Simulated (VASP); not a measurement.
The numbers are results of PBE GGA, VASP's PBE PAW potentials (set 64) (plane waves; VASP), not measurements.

Input for VASP

### KPOINTS
```
Automatic mesh
0
Gamma
7 7 7
0 0 0
```

**INCAR**
```
! general
SYSTEM   =  Li2Se
PREC     =  Accurate
ENCUT    =  620   ! plane-wave cut-off (eV)
LREAL    =  .FALSE.
LASPH    =  .TRUE.   ! aspherical one-centre terms

! electronic loop
EDIFF    =  1E-6   ! SCF stop (eV)
NELM     =  100   ! most electronic steps
ALGO     =  Normal   ! blocked Davidson
LMAXMIX  =  4   ! l cut-off of mixed one-centre charges

! smearing
ISMEAR   =  0
SIGMA    =  0.05

! functional
GGA      =  PE

! ions
IBRION   =  2   ! conjugate gradients
NSW      =  40   ! most ionic steps
ISIF     =  3
EDIFFG   =  -0.02   ! ionic stop
PSTRESS  =  50   ! kbar

! output
LWAVE    =  .FALSE.
LCHARG   =  .FALSE.
```

POSCAR:
```
Li2Se
1
    0.0000000000     2.8873111544     2.8873111544
    2.8873111544     0.0000000000     2.8873111544
    2.8873111544     2.8873111544     0.0000000000
Li Se
2 1
Direct
  0.2500000000   0.2500000000   0.2500000000
  0.7500000000   0.7500000000   0.7500000000
  0.0000000000   0.0000000000   0.0000000000
```

POTCAR, in this order: Li_sv Se (PBE.64 set). Program: vasp_std.

The run wrote:

**OSZICAR**
```
       N       E                     dE             d eps       ncg     rms          rms(c)
DAV:   1     0.401469690143E+02    0.40147E+02   -0.62841E+03   400   0.132E+03
DAV:   2    -0.538446439292E+01   -0.45531E+02   -0.43637E+02   498   0.210E+02
DAV:   3    -0.109030100873E+02   -0.55185E+01   -0.55053E+01   704   0.568E+01
DAV:   4    -0.112151612491E+02   -0.31215E+00   -0.31178E+00   578   0.129E+01
DAV:   5    -0.112185291131E+02   -0.33679E-02   -0.33676E-02   580   0.159E+00    0.285E+00
DAV:   6    -0.110535230781E+02    0.16501E+00   -0.27542E-01   434   0.239E+00    0.182E+00
DAV:   7    -0.110377540194E+02    0.15769E-01   -0.15364E-01   558   0.194E+00    0.745E-01
DAV:   8    -0.110440605536E+02   -0.63065E-02   -0.18657E-02   510   0.970E-01    0.194E-01
DAV:   9    -0.110441404415E+02   -0.79888E-04   -0.99415E-04   562   0.188E-01    0.920E-02
DAV:  10    -0.110443772323E+02   -0.23679E-03   -0.43830E-04   442   0.136E-01    0.315E-02
DAV:  11    -0.110443799939E+02   -0.27617E-05   -0.17387E-05   550   0.327E-02    0.747E-03
DAV:  12    -0.110443838292E+02   -0.38352E-05   -0.45903E-06   452   0.156E-02    0.158E-03
DAV:  13    -0.110443837591E+02    0.70076E-07   -0.67077E-08   316   0.296E-03
   1 F= -.95420370E+01 E0= -.95420370E+01  d E =-.954204E+01
```

File OUTCAR:
```
------------------------ aborting loop because EDIFF is reached ----------------------------------------
  FORCE on cell =-STRESS in cart. coord.  units (eV):
  Direction    XX          YY          ZZ          XY          YZ          ZX
  --------------------------------------------------------------------------------------
  Total        1.4790482      1.4790482      1.4790482      0.0000000      0.0000000      0.0000000
  in kB       49.2245962     49.2245962     49.2245962      0.0000000      0.0000000      0.0000000
  external PRESSURE =      -0.7754038 kB  Pullay stress =      50.0000000 kB
  volume of cell :       48.14
      direct lattice vectors                 reciprocal lattice vectors
     0.000000000  2.887311154  2.887311154    -0.173171499  0.173171499  0.173171499
     2.887311154  0.000000000  2.887311154     0.173171499 -0.173171499  0.173171499
     2.887311154  2.887311154  0.000000000     0.173171499  0.173171499 -0.173171499
 POSITION                                       TOTAL-FORCE (eV/Angst)
 -----------------------------------------------------------------------------------
      1.44366      1.44366      1.44366         0.000000      0.000000      0.000000
      4.33097      4.33097      4.33097        -0.000000     -0.000000     -0.000000
      0.00000      0.00000      0.00000         0.000000      0.000000      0.000000
 -----------------------------------------------------------------------------------
    total drift:                                0.000000      0.000000      0.000000
  FREE ENERGIE OF THE ION-ELECTRON SYSTEM (eV)
  ---------------------------------------------------
  free  energy   TOTEN  =       -11.0443837591 eV

  energy  without entropy=      -11.0443837591  energy(sigma->0) =      -11.04438376
  enthalpy is  TOTEN    =        -9.5420370031 eV   P V=        1.5023467559

 reached required accuracy - stopping structural energy minimisation
```
(Selected blocks of OUTCAR.)

The compound is Li2Se in the antifluorite structure. It was relaxed first under an external pressure of 5 GPa.
